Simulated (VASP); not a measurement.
Calculation: r2SCAN meta-GGA, VASP's PBE PAW potentials (set 64) (plane waves; VASP). For the first row: Run with 400 eV cut-off, 4×3×3 Γ-centred mesh, tetrahedra with Blöchl corrections, potentials Cd As.

| system | energy (eV/atom) |
|---|---|
| CdAs (space group Pbca) | -17.5541 |
| Cd (hcp) | -20.0949 |
| As (a7, layers pulled apart) | -14.7080 |

The references are the elements' solids relaxed at the same level; no temperature or zero-point terms are added. Arsenic's layers drifted apart in this relaxation (hexagonal c = 14.98 Å, with a gap of 0.41 eV), so its reference is not the compact, semimetallic grey arsenic found in nature.

**Question.** What is the formation energy per atom of CdAs, counted from these references?

**Answer.** The references average (8×(-20.0949) + 8×(-14.7080))/16 = -17.4015 eV, so the formation energy is -17.5541 − (-17.4015) = -0.153 eV/atom.
